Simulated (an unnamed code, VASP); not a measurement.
# Al9Ga47N56 (GaN/AlGaN (0001) stack, 15 of 24 barrier cations Ga) in two plane-wave programs, part 2 of 2

One calculation is typed for both programs; each brings its own data sets. How far apart do they land? The structure shown is the start of the unnamed-code relaxation below; VASP solves that cell, so the two are compared at the walk's first step.

VASP 6.6.1 and the unnamed code.

So far: Set-up; the unnamed code: relaxation, PBE.

## Step 3: VASP: single point, PBE, start cell

Level of this step: PBE; plane waves and PAW (Ga_d, N, Al) (VASP).

The same cell, functional, mesh and smearing now go to VASP, with its own data sets.

Lines of VASP's logs that name or quote its potential files are left out.

File INCAR:

```
SYSTEM = Al9Ga47N56
PREC = Accurate
ENCUT = 520
EDIFF = 1E-06
NELM = 120
ISMEAR = -1
SIGMA = 0.025
LREAL = Auto
ALGO = Normal
GGA = PE
NBANDS = 544
LORBIT = 11
LWAVE = .FALSE.
LCHARG = .FALSE.
ISIF = 2
LASPH = .TRUE.
GGA_COMPAT = .FALSE.
EFERMI = MIDGAP
KPAR = 4
```

File POSCAR:

```
Al9Ga47N56
1.0
    6.4400000000      0.0000000000      0.0000000000
   -3.2200000000      5.5772000000      0.0000000000
    0.0000000000      0.0000000000     35.9600000000
Ga N Al
47 56 9
Direct
    0.1696336883      0.3316897368      0.0175806452
    0.0030463048      0.9979559636      0.0907897664
    0.1654043392      0.3322993617      0.1639905451
    0.0008820940      0.0015778527      0.2359093437
    0.1678580538      0.3314925052      0.3091796440
    0.9978627168      0.9989241914      0.3817992214
    0.1643902648      0.3339668651      0.4556395996
    0.0005379979      0.0045542566      0.5278309232
    0.1682167503      0.3356881589      0.8772191324
    0.0015499685      0.0020440364      0.9465100111
    0.1672878998      0.8336441225      0.0175194661
    0.0030460531      0.5005020440      0.0905005562
    0.1659159920      0.8334468909      0.1632591769
    0.0017450964      0.5015957828      0.2359204672
    0.1660933624      0.8334289608      0.3086596218
    0.9990413342      0.4964677616      0.3820800890
    0.1655586298      0.8312414832      0.4554810901
    0.0042460386      0.5009144374      0.5273109010
    0.1645321201      0.8348095819      0.5993298109
    0.1680911925      0.8336979129      0.7380700779
    0.9959979350      0.4934554974      0.8080005562
    0.1661977247      0.8330165675      0.8770912125
    0.0001711059      0.4991931435      0.9468103448
    0.6692233051      0.3282292190      0.0175305895
    0.4998038832      0.9993903751      0.0912096774
    0.6641251749      0.3341820268      0.1637208009
    0.5016270904      0.0006454852      0.2364905451
    0.6725988508      0.3363157140      0.3095105673
    0.5032863983      0.0028150326      0.3819187987
    0.6611972859      0.3286057520      0.4542602892
[... 76 atom lines left out ...]
    0.0046837880      0.0040880729      0.8084788654
    0.0019261095      0.5001255110      0.6684399333
    0.5037769815      0.0002868823      0.6680088988
    0.5008368767      0.9988166105      0.9473609566
    0.6690029615      0.8315462956      0.7393103448
    0.5025309768      0.5030122642      0.9461902113
```

File KPOINTS:

```
Automatic mesh
0
Gamma
3 3 1
0 0 0
```

PAW data sets: Ga_d, N and Al (PBE family, release 64).

Command:

```sh
$ mpirun -np 16 vasp_std
```

Numbers of over 12 decimals in the logs are rounded to 6 here.

The program printed:

```text
[banner, memory and clock lines left out]
running   16 mpi-ranks, on    1 nodes
[...]
|                                                                             |
|           W    W    AA    RRRRR   N    N  II  N    N   GGGG   !!!           |
|           W    W   A  A   R    R  NN   N  II  NN   N  G    G  !!!           |
|           W    W  A    A  R    R  N N  N  II  N N  N  G       !!!           |
|           W WW W  AAAAAA  RRRRR   N  N N  II  N  N N  G  GGG   !            |
|           WW  WW  A    A  R   R   N   NN  II  N   NN  G    G                |
|           W    W  A    A  R    R  N    N  II  N    N   GGGG   !!!           |
|                                                                             |
|     For optimal performance we recommend to set                             |
|       NCORE = 2 up to number-of-cores-per-socket                            |
|     NCORE specifies how many cores store one orbital (NPAR=cpu/NCORE).      |
|     This setting can greatly improve the performance of VASP for DFT.       |
|     The default, NCORE=1 might be grossly inefficient on modern             |
|     multi-core architectures or massively parallel machines. Do your        |
|     Unfortunately you need to use the default for GW and RPA                |
|     calculations (for HF NCORE is supported but not extensively tested      |
|     yet).                                                                   |
|                                                                             |

 LDA part: xc-table for (Slater+PW92), standard interpolation
 POSCAR, INCAR and KPOINTS ok, starting setup
[...]
entering main loop
       N       E                     dE             d eps       ncg     rms          rms(c)
DAV:   1     0.175321448384E+05    0.17532E+05   -0.31439E+05  5440   0.298E+03
DAV:   2     0.393423695539E+04   -0.13598E+05   -0.12974E+05  5440   0.869E+02
DAV:   3    -0.148722922532E+03   -0.40830E+04   -0.38197E+04  6592   0.316E+02
DAV:   4    -0.755190213251E+03   -0.60647E+03   -0.59170E+03  6512   0.122E+02
[...]
DAV:  18    -0.703550343098E+03   -0.55326E-05   -0.18645E-04  7152   0.660E-02    0.102E-02
DAV:  19    -0.703550343506E+03   -0.40827E-06   -0.27858E-05  7824   0.241E-02    0.586E-03
DAV:  20    -0.703550343774E+03   -0.26812E-06   -0.70720E-06  5208   0.147E-02
   1 F= -.70355034E+03 E0= -.70355034E+03  d E =-.129074E-14
```

OUTCAR, selected parts (step 3):

```text
  FREE ENERGIE OF THE ION-ELECTRON SYSTEM (eV)
  ---------------------------------------------------
  free  energy   TOTEN  =      -703.5503437740 eV

  energy  without entropy=     -703.5503437740  energy(sigma->0) =     -703.55034377

[... 2 further parts left out ...]
[key lines of the parts left out:]
E-fermi :   6.2790
```

The run ends at a pressure of 0.96 GPa, with forces up to 1.6 eV/Å.

## Step 4: Differences

Known differences besides the potentials themselves: the cutoff is 420 eV in the unnamed code and 520 eV in VASP (PREC = Accurate, projectors in real space). Total energies have different zeros and are not compared.

Forces on 9 of the 112 atoms, those with the largest forces and the largest differences (eV/Å; atoms numbered as in POSCAR):

| atom | unnamed code x, y, z | VASP x, y, z |
| --- | --- | --- |
| N55 | 0.151, 1.113, -1.019 | 0.150, 1.127, -1.007 |
| N58 | 0.082, -1.052, -0.594 | 0.082, -1.068, -0.606 |
| N60 | 1.303, 0.610, 0.057 | 1.315, 0.617, 0.057 |
| N70 | 0.166, -0.038, 1.566 | 0.167, -0.039, 1.569 |
| N71 | 0.697, -0.649, -0.880 | 0.714, -0.657, -0.895 |
| N74 | 1.059, 0.523, 0.780 | 1.072, 0.532, 0.774 |
| N84 | 0.887, -0.757, 0.739 | 0.900, -0.766, 0.741 |
| N85 | 0.415, -0.292, -0.600 | 0.432, -0.301, -0.615 |
| N100 | 0.854, 0.267, -0.152 | 0.869, 0.278, -0.167 |

The forces differ by 5.9 meV/Å r.m.s., which is 1.5 % of the r.m.s. force of 0.390 eV/Å (both taken over all components).

## Step 5: What came out

| Property | Result |
| --- | --- |
| r.m.s. force difference (single point, PBE, start cell) | 1.5 % of the r.m.s. force |

In words: The r.m.s. force difference is 1.5 % of the r.m.s. force (single point, PBE, start cell), within the 3 % picked in this series as the mark of a large difference. VASP runs on this material, other cells and data sets included, that failed, so that no pair exists: single point, PBE (timeout). How closely two codes agree says nothing of how well the functional describes the real material.

[Lines on the potential files, build, host, timing and source positions are cut from VASP's logs without a mark.]

[Logs are printed without paths, hosts, clocks, repeated set-up lines and the standing remarks that a program may print on its own settings, such as how far it seeks lower states.]

[Hosts, paths, dates, database ids (printed as entryN), source tags and the programs' standing remarks are cut or masked in the printed files.]

[VASP runs that did not converge can be left out without a line of their own.]
